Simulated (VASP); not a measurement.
Computed with PBE GGA, VASP's PBE PAW potentials (set 64) (plane waves; VASP).

A VASP calculation is set up with these files.

File KPOINTS:
```
Automatic mesh
0
Gamma
4 4 2
0 0 0
```

**INCAR**
```
! general
SYSTEM  = GaN
PREC    = Normal
ENCUT   = 500   ! plane-wave cut-off (eV)
LREAL   = F   ! projection in real space or not
LASPH   = T   ! aspherical one-centre terms
NBANDS  = 128

! electronic loop
EDIFF   = 1E-8   ! SCF stop (eV)
NELM    = 1   ! most electronic steps
ALGO    = Exact

! smearing
ISMEAR  = 0   ! Gaussian
SIGMA   = 0.01   ! width (eV)

! functional
GGA     = PE

! output
LWAVE   = T
LCHARG  = F

! other
LOPTICS = T
```

File POSCAR:
```
GaN
1
    1.5950000000    -2.7626210000     0.0000000000
    1.5950000000     2.7626210000     0.0000000000
    0.0000000000     0.0000000000     5.1900000000
Ga N
2 2
Direct
  0.6666670000   0.3333330000   0.5000000000
  0.3333330000   0.6666670000   0.0000000000
  0.6666670000   0.3333330000   0.8770000000
  0.3333330000   0.6666670000   0.3770000000
```

POTCAR, in this order: Ga_d_GW N_GW_new (PBE.64 set). Program: vasp_std. Read from the step before: WAVECAR.

Question: What will the output report for the number of irreducible k-points (NKPTS), largest plane-wave count, number of space-group operations, FFT grid (NGX, NGY, NGZ)?

Answer: 
| Quantity | Result |
|---|---|
| number of irreducible k-points (NKPTS) | 8 |
| largest plane-wave count | 1182 |
| number of space-group operations | 12 |
| FFT grid (NGX, NGY, NGZ) | 18 × 18 × 28 |

The compound is GaN in the wurtzite structure. The cell was not relaxed at this level. The k-mesh is coarse (spacing up to 0.61 per Å, 2π included), so the optical spectrum from this run may not be converged in it; the counts above are exact for this set-up.
